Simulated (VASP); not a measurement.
All values below come from PBE GGA, VASP's PBE PAW potentials (set 64) (plane waves; VASP).

A VASP calculation is set up with these files.

POSCAR:
```
Ga31P32
1.0
 11.0671092088   0.0000000000   0.0000000000
  0.0000000000  11.0671092088   0.0000000000
  0.0000000000   0.0000000000  11.0671092088
Ga P
31 32
Cart
  5.5335546044   0.0000000000   0.0000000000
  8.3003319066   2.7667773022   0.0000000000
  8.3003319066   0.0000000000   2.7667773022
  0.0000000000   0.0000000000   0.0000000000
  2.7667773022   2.7667773022   0.0000000000
  5.5335546044   5.5335546044   0.0000000000
  8.3003319066   8.3003319066   0.0000000000
  2.7667773022   0.0000000000   2.7667773022
  5.5335546044   2.7667773022   2.7667773022
  8.3003319066   5.5335546044   2.7667773022
  5.5335546044   0.0000000000   5.5335546044
  8.3003319066   2.7667773022   5.5335546044
  8.3003319066   0.0000000000   8.3003319066
  0.0000000000   5.5335546044   0.0000000000
  2.7667773022   8.3003319066   0.0000000000
  0.0000000000   2.7667773022   2.7667773022
  2.7667773022   5.5335546044   2.7667773022
  5.5335546044   8.3003319066   2.7667773022
  0.0000000000   0.0000000000   5.5335546044
  2.7667773022   2.7667773022   5.5335546044
  8.3003319066   8.3003319066   5.5335546044
  2.7667773022   0.0000000000   8.3003319066
  5.5335546044   2.7667773022   8.3003319066
  8.3003319066   5.5335546044   8.3003319066
  0.0000000000   8.3003319066   2.7667773022
  0.0000000000   5.5335546044   5.5335546044
  2.7667773022   8.3003319066   5.5335546044
  0.0000000000   2.7667773022   8.3003319066
  2.7667773022   5.5335546044   8.3003319066
  5.5335546044   8.3003319066   8.3003319066
  0.0000000000   8.3003319066   8.3003319066
  6.9169432555   1.3833886511   1.3833886511
  9.6837205577   4.1501659533   1.3833886511
  9.6837205577   1.3833886511   4.1501659533
  1.3833886511   1.3833886511   1.3833886511
  4.1501659533   4.1501659533   1.3833886511
  6.9169432555   6.9169432555   1.3833886511
  9.6837205577   9.6837205577   1.3833886511
  4.1501659533   1.3833886511   4.1501659533
  6.9216799782   4.1976106505   4.1905055664
  9.6837205577   6.9169432555   4.1501659533
  6.9169432555   1.3833886511   6.9169432555
  9.6837205577   4.1501659533   6.9169432555
  9.6837205577   1.3833886511   9.6837205577
  1.3833886511   6.9169432555   1.3833886511
  4.1501659533   9.6837205577   1.3833886511
  1.3833886511   4.1501659533   4.1501659533
  4.1609010492   6.9363217637   4.1542607837
  6.9169432555   9.6837205577   4.1501659533
  1.3833886511   1.3833886511   6.9169432555
  4.1624947130   4.1977213216   6.9337541944
  6.9115535733   6.8889656034   6.9560986879
  9.6837205577   9.6837205577   6.9169432555
  4.1501659533   1.3833886511   9.6837205577
  6.9169432555   4.1501659533   9.6837205577
  9.6837205577   6.9169432555   9.6837205577
  1.3833886511   9.6837205577   4.1501659533
  1.3833886511   6.9169432555   6.9169432555
  4.1501659533   9.6837205577   6.9169432555
  1.3833886511   4.1501659533   9.6837205577
  4.1501659533   6.9169432555   9.6837205577
  6.9169432555   9.6837205577   9.6837205577
  1.3833886511   9.6837205577   9.6837205577
```

INCAR:
```
# general
SYSTEM  = Ga31P32
PREC    = Normal
ENCUT   = 400
LREAL   = Auto   # projection in real space or not
LASPH   = .TRUE.   # aspherical one-centre terms
ISYM    = 0
NELECT  = 255.0

# electronic loop
EDIFF   = 1E-5
NELM    = 100
NELMIN  = 4
ALGO    = Fast
LMAXMIX = 4

# smearing
ISMEAR  = 0
SIGMA   = 0.05   # width (eV)

# functional
GGA     = PE

# spin
ISPIN   = 2   # spin-polarised
MAGMOM  = 63*0.0159
NUPDOWN = 1

# ions
IBRION  = 2
NSW     = 60
ISIF    = 2
EDIFFG  = -0.03   # ionic stop

# output
LWAVE   = .TRUE.
LCHARG  = .FALSE.
LORBIT  = 10
```

**KPOINTS**
```
Automatic mesh
0
Gamma
1 1 1
0 0 0
```

POTCAR, in this order: Ga P (PBE.64 set). Program: vasp_gam.

What VASP printed:

**OSZICAR**
```
...
DAV:   1    -0.273491495857E+03   -0.22996E-01   -0.46046E-01   712   0.128E+00    0.481E-01
RMM:   2    -0.273493775597E+03   -0.22797E-02   -0.38956E-02   640   0.411E-01    0.145E-01
RMM:   3    -0.273494095613E+03   -0.32002E-03   -0.69730E-03   660   0.176E-01    0.878E-02
RMM:   4    -0.273494127763E+03   -0.32150E-04   -0.13841E-03   655   0.760E-02    0.109E-01
RMM:   5    -0.273494113912E+03    0.13850E-04   -0.36481E-04   692   0.382E-02    0.771E-02
RMM:   6    -0.273494081418E+03    0.32495E-04   -0.26603E-04   613   0.232E-02    0.418E-02
RMM:   7    -0.273494074860E+03    0.65576E-05   -0.76928E-05   564   0.146E-02
   3 F= -.27349407E+03 E0= -.27347515E+03  d E =-.305082E+00  mag=     1.0000
       N       E                     dE             d eps       ncg     rms          rms(c)
DAV:   1    -0.273494661329E+03   -0.57991E-03   -0.21222E-02   752   0.277E-01    0.111E-01
RMM:   2    -0.273494774512E+03   -0.11318E-03   -0.19768E-03   640   0.906E-02    0.367E-02
RMM:   3    -0.273494800262E+03   -0.25750E-04   -0.36585E-04   658   0.401E-02    0.226E-02
RMM:   4    -0.273494808547E+03   -0.82851E-05   -0.96415E-05   598   0.184E-02
   4 F= -.27349481E+03 E0= -.27347585E+03  d E =-.305815E+00  mag=     1.0000
       N       E                     dE             d eps       ncg     rms          rms(c)
DAV:   1    -0.273535686744E+03   -0.40886E-01   -0.13890E+00   656   0.201E+00    0.638E-01
RMM:   2    -0.273542030331E+03   -0.63436E-02   -0.88746E-02   640   0.621E-01    0.168E-01
RMM:   3    -0.273543553272E+03   -0.15229E-02   -0.18010E-02   660   0.280E-01    0.177E-01
RMM:   4    -0.273543489517E+03    0.63755E-04   -0.27076E-03   671   0.117E-01    0.155E-01
RMM:   5    -0.273543441300E+03    0.48217E-04   -0.61638E-04   656   0.554E-02    0.126E-01
RMM:   6    -0.273543412225E+03    0.29076E-04   -0.95288E-04   651   0.410E-02    0.993E-02
RMM:   7    -0.273543362589E+03    0.49636E-04   -0.37771E-04   655   0.275E-02    0.299E-02
RMM:   8    -0.273543347921E+03    0.14668E-04   -0.74691E-05   540   0.139E-02    0.275E-02
RMM:   9    -0.273543335587E+03    0.12334E-04   -0.67676E-05   503   0.990E-03    0.101E-02
RMM:  10    -0.273543336358E+03   -0.77047E-06   -0.77133E-06   385   0.530E-03
   5 F= -.27354334E+03 E0= -.27352440E+03  d E =-.485278E-01  mag=     1.0000
       N       E                     dE             d eps       ncg     rms          rms(c)
DAV:   1    -0.273545871554E+03   -0.25360E-02   -0.32493E+00   688   0.307E+00    0.975E-01
RMM:   2    -0.273560897938E+03   -0.15026E-01   -0.20683E-01   640   0.948E-01    0.246E-01
RMM:   3    -0.273564385696E+03   -0.34878E-02   -0.41631E-02   659   0.427E-01    0.268E-01
RMM:   4    -0.273564214627E+03    0.17107E-03   -0.59904E-03   676   0.176E-01    0.225E-01
RMM:   5    -0.273564030979E+03    0.18365E-03   -0.15638E-03   650   0.842E-02    0.162E-01
RMM:   6    -0.273563972595E+03    0.58384E-04   -0.15749E-03   648   0.568E-02    0.126E-01
RMM:   7    -0.273563953282E+03    0.19312E-04   -0.57695E-04   664   0.360E-02    0.501E-02
RMM:   8    -0.273563921549E+03    0.31733E-04   -0.20681E-04   612   0.207E-02    0.397E-02
RMM:   9    -0.273563905225E+03    0.16325E-04   -0.11542E-04   559   0.140E-02    0.153E-02
RMM:  10    -0.273563905333E+03   -0.10818E-06   -0.12519E-05   396   0.701E-03
   6 F= -.27356391E+03 E0= -.27354498E+03  d E =-.690968E-01  mag=     1.0000
       N       E                     dE             d eps       ncg     rms          rms(c)
DAV:   1    -0.273588510271E+03   -0.24605E-01   -0.18465E+00   688   0.206E+00    0.576E-01
RMM:   2    -0.273596607645E+03   -0.80974E-02   -0.10062E-01   640   0.605E-01    0.150E-01
RMM:   3    -0.273599132943E+03   -0.25253E-02   -0.23930E-02   684   0.278E-01    0.195E-01
RMM:   4    -0.273599094414E+03    0.38529E-04   -0.24299E-03   658   0.109E-01    0.174E-01
RMM:   5    -0.273598920363E+03    0.17405E-03   -0.67165E-04   654   0.520E-02    0.125E-01
RMM:   6    -0.273598881986E+03    0.38377E-04   -0.66466E-04   638   0.353E-02    0.500E-02
RMM:   7    -0.273598908878E+03   -0.26892E-04   -0.19165E-04   621   0.207E-02    0.281E-02
RMM:   8    -0.273598880135E+03    0.28743E-04   -0.88465E-05   518   0.123E-02    0.198E-02
RMM:   9    -0.273598879642E+03    0.49260E-06   -0.24000E-05   426   0.708E-03
   7 F= -.27359888E+03 E0= -.27357996E+03  d E =-.349743E-01  mag=     1.0000
       N       E                     dE             d eps       ncg     rms          rms(c)
DAV:   1    -0.273603055193E+03   -0.41751E-02   -0.28540E+00   640   0.257E+00    0.739E-01
RMM:   2    -0.273615733839E+03   -0.12679E-01   -0.15817E-01   640   0.756E-01    0.189E-01
RMM:   3    -0.273619721803E+03   -0.39880E-02   -0.37738E-02   684   0.348E-01    0.245E-01
RMM:   4    -0.273619641434E+03    0.80369E-04   -0.37764E-03   660   0.136E-01    0.219E-01
RMM:   5    -0.273619356310E+03    0.28512E-03   -0.11400E-03   655   0.657E-02    0.158E-01
RMM:   6    -0.273619302514E+03    0.53796E-04   -0.91912E-04   644   0.425E-02    0.655E-02
RMM:   7    -0.273619342233E+03   -0.39720E-04   -0.31076E-04   656   0.255E-02    0.336E-02
RMM:   8    -0.273619301828E+03    0.40406E-04   -0.98131E-05   546   0.143E-02    0.144E-02
RMM:   9    -0.273619302424E+03   -0.59633E-06   -0.71158E-05   498   0.971E-03
   8 F= -.27361930E+03 E0= -.27360043E+03  d E =-.553971E-01  mag=     1.0000
       N       E                     dE             d eps       ncg     rms          rms(c)
DAV:   1    -0.273618847025E+03    0.45480E-03   -0.22939E-01   712   0.727E-01    0.193E-01
RMM:   2    -0.273619856764E+03   -0.10097E-02   -0.12474E-02   640   0.213E-01    0.511E-02
RMM:   3    -0.273620160076E+03   -0.30331E-03   -0.29028E-03   679   0.980E-02    0.663E-02
RMM:   4    -0.273620156619E+03    0.34572E-05   -0.29608E-04   635   0.384E-02    0.568E-02
RMM:   5    -0.273620136510E+03    0.20108E-04   -0.86378E-05   529   0.185E-02    0.402E-02
RMM:   6    -0.273620131912E+03    0.45986E-05   -0.78338E-05   514   0.127E-02
   9 F= -.27362013E+03 E0= -.27360127E+03  d E =-.562266E-01  mag=     1.0000
       N       E                     dE             d eps       ncg     rms          rms(c)
DAV:   1    -0.273629575411E+03   -0.94389E-02   -0.64255E-01   688   0.145E+00    0.496E-01
RMM:   2    -0.273633037368E+03   -0.34620E-02   -0.48248E-02   640   0.475E-01    0.125E-01
RMM:   3    -0.273633647745E+03   -0.61038E-03   -0.88140E-03   659   0.205E-01    0.100E-01
RMM:   4    -0.273633646232E+03    0.15133E-05   -0.15452E-03   665   0.889E-02    0.786E-02
RMM:   5    -0.273633641903E+03    0.43288E-05   -0.35536E-04   653   0.424E-02    0.566E-02
RMM:   6    -0.273633624203E+03    0.17700E-04   -0.20331E-04   625   0.250E-02    0.323E-02
RMM:   7    -0.273633628069E+03   -0.38661E-05   -0.57287E-05   529   0.142E-02
  10 F= -.27363363E+03 E0= -.27361471E+03  d E =-.134962E-01  mag=     1.0000
       N       E                     dE             d eps       ncg     rms          rms(c)
DAV:   1    -0.273633627269E+03   -0.30665E-05   -0.18859E-05   504   0.892E-03    0.120E-02
RMM:   2    -0.273633626845E+03    0.42459E-06   -0.69457E-06   380   0.512E-03    0.678E-03
RMM:   3    -0.273633627062E+03   -0.21731E-06   -0.30353E-06   330   0.305E-03    0.525E-03
RMM:   4    -0.273633627044E+03    0.18441E-07   -0.75587E-07   199   0.199E-03
  11 F= -.27363363E+03 E0= -.27361469E+03  d E =-.134951E-01  mag=     1.0000
       N       E                     dE             d eps       ncg     rms          rms(c)
DAV:   1    -0.273634815648E+03   -0.11886E-02   -0.83844E-02   656   0.520E-01    0.170E-01
RMM:   2    -0.273635270672E+03   -0.45502E-03   -0.57943E-03   640   0.166E-01    0.439E-02
RMM:   3    -0.273635365397E+03   -0.94725E-04   -0.10510E-03   651   0.728E-02    0.420E-02
RMM:   4    -0.273635368083E+03   -0.26857E-05   -0.20335E-04   687   0.323E-02    0.379E-02
RMM:   5    -0.273635363344E+03    0.47390E-05   -0.43704E-05   489   0.147E-02
  12 F= -.27363536E+03 E0= -.27361642E+03  d E =-.173630E-02  mag=     1.0000
```

OUTCAR:
```
------------------------ aborting loop because EDIFF is reached ----------------------------------------
  FORCE on cell =-STRESS in cart. coord.  units (eV):
  Direction    XX          YY          ZZ          XY          YZ          ZX
  --------------------------------------------------------------------------------------
  Total       14.7630588     14.7304633     14.8795528     -0.1839850      0.0854870     -0.3920463
  in kB       17.4495546     17.4110276     17.5872474     -0.2174656      0.1010435     -0.4633886
  external PRESSURE =      17.4826098 kB  Pullay stress =       0.0000000 kB
  volume of cell :     1355.51
      direct lattice vectors                 reciprocal lattice vectors
    11.067109209  0.000000000  0.000000000     0.090357832  0.000000000  0.000000000
     0.000000000 11.067109209  0.000000000     0.000000000  0.090357832  0.000000000
     0.000000000  0.000000000 11.067109209     0.000000000  0.000000000  0.090357832
  FREE ENERGIE OF THE ION-ELECTRON SYSTEM (eV)
  ---------------------------------------------------
  free  energy   TOTEN  =      -273.6353633439 eV

  energy  without entropy=     -273.5974817301  energy(sigma->0) =     -273.61642254

 total charge

# of ion       s       p       d       tot
------------------------------------------
    1        1.059   1.237   0.158   2.454
    2        1.053   1.227   0.156   2.436
    3        1.053   1.228   0.156   2.437
    4        1.053   1.225   0.155   2.433
    5        1.053   1.228   0.156   2.438
    6        1.053   1.230   0.157   2.439
    7        1.053   1.227   0.156   2.436
    8        1.053   1.228   0.156   2.437
    9        1.058   1.215   0.156   2.429
   10        1.058   1.215   0.155   2.428
   11        1.053   1.230   0.157   2.439
   12        1.058   1.213   0.155   2.426
   13        1.053   1.227   0.156   2.436
   14        1.059   1.237   0.158   2.454
   15        1.053   1.226   0.156   2.435
   16        1.053   1.228   0.156   2.438
   17        1.058   1.216   0.155   2.429
   18        1.057   1.216   0.155   2.429
   19        1.059   1.236   0.158   2.453
   20        1.058   1.215   0.155   2.428
   21        1.057   1.216   0.155   2.429
   22        1.053   1.228   0.156   2.437
   23        1.058   1.215   0.155   2.428
   24        1.057   1.215   0.155   2.428
   25        1.053   1.227   0.156   2.436
   26        1.053   1.230   0.157   2.439
   27        1.057   1.216   0.155   2.429
   28        1.053   1.226   0.156   2.435
   29        1.058   1.216   0.155   2.429
   30        1.057   1.217   0.155   2.429
   31        1.053   1.227   0.156   2.436
   32        1.017   1.524   0.000   2.541
   33        1.017   1.524   0.000   2.541
   34        1.017   1.524   0.000   2.541
   35        1.016   1.527   0.000   2.542
   36        1.015   1.524   0.000   2.538
   37        1.015   1.524   0.000   2.538
   38        1.016   1.526   0.000   2.542
   39        1.015   1.523   0.000   2.538
   40        1.059   1.455   0.000   2.514
   41        1.015   1.523   0.000   2.538
   42        1.015   1.523   0.000   2.538
   43        1.015   1.523   0.000   2.538
   44        1.016   1.526   0.000   2.542
   45        1.018   1.522   0.000   2.540
   46        1.018   1.522   0.000   2.540
   47        1.015   1.524   0.000   2.538
   48        1.056   1.458   0.000   2.514
   49        1.015   1.524   0.000   2.538
   50        1.018   1.522   0.000   2.540
   51        1.057   1.455   0.000   2.512
   52        1.055   1.456   0.000   2.511
   53        1.018   1.522   0.000   2.540
   54        1.018   1.523   0.000   2.540
   55        1.015   1.523   0.000   2.538
   56        1.018   1.522   0.000   2.539
   57        1.018   1.523   0.000   2.540
   58        1.015   1.524   0.000   2.538
   59        1.015   1.524   0.000   2.538
   60        1.017   1.523   0.000   2.541
   61        1.015   1.523   0.000   2.538
   62        1.018   1.522   0.000   2.540
   63        1.016   1.526   0.000   2.542
--------------------------------------------------
tot         65.397  86.419   4.833 156.649

 magnetization (x)

# of ion       s       p       d       tot
------------------------------------------
    1       -0.001   0.004   0.002   0.005
    2       -0.000   0.000   0.001   0.001
    3       -0.000   0.000   0.001   0.001
    4       -0.000   0.000   0.001   0.001
    5       -0.000   0.000   0.001   0.001
    6       -0.000  -0.000   0.001   0.000
    7       -0.000   0.000   0.001   0.001
    8       -0.000   0.000   0.001   0.001
    9       -0.001   0.004   0.002   0.005
   10       -0.001   0.003   0.002   0.004
   11       -0.000  -0.000   0.001   0.000
   12       -0.001   0.003   0.002   0.005
   13       -0.000   0.000   0.001   0.001
   14       -0.001   0.003   0.002   0.005
   15       -0.001   0.000   0.001   0.001
   16       -0.000   0.000   0.001   0.001
   17       -0.001   0.004   0.003   0.006
   18       -0.001   0.003   0.003   0.005
...
```
(Selected blocks of OUTCAR.)

### CONTCAR
```
Ga31P32
   1.00000000000000
    11.0671092087999998    0.0000000000000000    0.0000000000000000
     0.0000000000000000   11.0671092087999998    0.0000000000000000
     0.0000000000000000    0.0000000000000000   11.0671092087999998
  Ga              P
    31    32
Direct
     0.5000993864909731    0.0005621372027089    0.0001975757089798
     0.7490085346679145    0.2507864302310755    0.9996459331675636
     0.7490571559464455    0.9992297095633401    0.2512717885665579
     0.0000117818436811    0.9999583801351090    0.0000066297853414
     0.2512765500466049    0.2510929904625701    0.0009574447677470
     0.4999811586631007    0.5000564035908989    0.0003598123354064
     0.7488673727991531    0.7488653471996192    0.0008005863234142
     0.2512778407926139    0.0012004581781905    0.2513056556479167
     0.5062610524957549    0.2546919919289355    0.2547158065000523
     0.7456810223640062    0.4937946032083504    0.2543817376752192
     0.5000209672557596    0.0003138825859257    0.5000797809490858
     0.7455769918635435    0.2545877938527001    0.4938519231766977
     0.7487346746017928    0.0009246642378492    0.7487414123901671
     0.0000497031024057    0.4997576702775890    0.0003389764989173
     0.2509878491819456    0.7491226063322821    0.9995501104948283
     0.0009353031063758    0.2510769332821697    0.2511818894734105
     0.2542139370912765    0.5053691698887970    0.2541177867237486
     0.4947119301132957    0.7460968541796610    0.2538728164375947
     0.9999025630460983    0.0002501838914043    0.4999797151934928
     0.2544545371766820    0.2545257958225000    0.5057488388167919
     0.7459388601999369    0.7457439643219591    0.5052503439645014
     0.2512192569041105    0.9992975342702478    0.7489059842429968
     0.4943834033661492    0.2543793022622397    0.7458357066431986
     0.7462038982676505    0.5048298882529514    0.7463755557364221
     0.9991870613733111    0.7490191776388121    0.2513327199382382
     0.0000844637049290    0.5000964947898177    0.5000438268913283
     0.2540018405267187    0.7460851135284637    0.4945539908392100
     0.9994417363571814    0.2509419863080204    0.7488783274574048
     0.2539439730473995    0.4944276910287198    0.7461863902225884
     0.5051401227207732    0.7461696154649921    0.7465141983240241
     0.0007205546548608    0.7489443354565907    0.7487301856689765
     0.6249776148701905    0.1249207593878682    0.1254192562308723
     0.8752742187239095    0.3749011238837547    0.1251021913266082
     0.8751410753352921    0.1251069795350220    0.3750610217212493
     0.1253459450512770    0.1252853877699646    0.1253061278437106
     0.3757164904851935    0.3753904567547864    0.1269553133870900
     0.6247193927679556    0.6244075195230806    0.1268016107821275
     0.8747444832535557    0.8747559501354207    0.1253114262445135
     0.3757730138026917    0.1271898956490336    0.3756489788573391
     0.6169483673969909    0.3835285923012216    0.3831657034648876
     0.8732844348726164    0.6243457231152957    0.3754209967174670
     0.6244730542406094    0.1270574555107317    0.6243422801259695
     0.8734483990049532    0.3753066870342701    0.6244209534807095
     0.8747065384997215    0.1251659573579392    0.8746997278365101
     0.1247619830090998    0.6251011451951564    0.1251716366590653
     0.3750098845766651    0.8755692161433321    0.1250079764345407
     0.1268276497944900    0.3755447621581168    0.3756349032389990
     0.3818645003331492    0.6184390416018185    0.3818091862395240
     0.6245124248100584    0.8733749591979150    0.3756092549391878
     0.1251758002326303    0.1249329282578954    0.6248870249591753
     0.3822779868939492    0.3829238684469543    0.6180238454279946
     0.6184461101575879    0.6184571073114874    0.6190390767813406
     0.8749266058792200    0.8752540360171573    0.6249160739782221
     0.3750615415738188    0.1251110981023017    0.8751673537012027
     0.6244872160410770    0.3752520910915089    0.8737203987440901
     0.8753108141435746    0.6250581504849535    0.8753025353853359
     0.1249077529802379    0.8755025122921499    0.3750350881111668
     0.1266596655521176    0.6245802909232667    0.6246190295762478
     0.3755258520967026    0.8734350633789909    0.6245669396006563
     0.1248432146629275    0.3748817190615607    0.8754849724341591
     0.3752411462749641    0.6245273077686356    0.8737041267423589
     0.6250325714748779    0.8754563244387401    0.8753405223376576
     0.1252237674354547    0.8748437807951784    0.8746630161281953
```

The cell is charged, with a uniform compensating background. The supercell is sampled at Γ alone, which is coarse: total energies, pressure and levels can be off, energies of defects by several tenths of an eV.

The cell is a supercell with a defect, built from GaP (zinc blende): vac_Ga, charge -2.
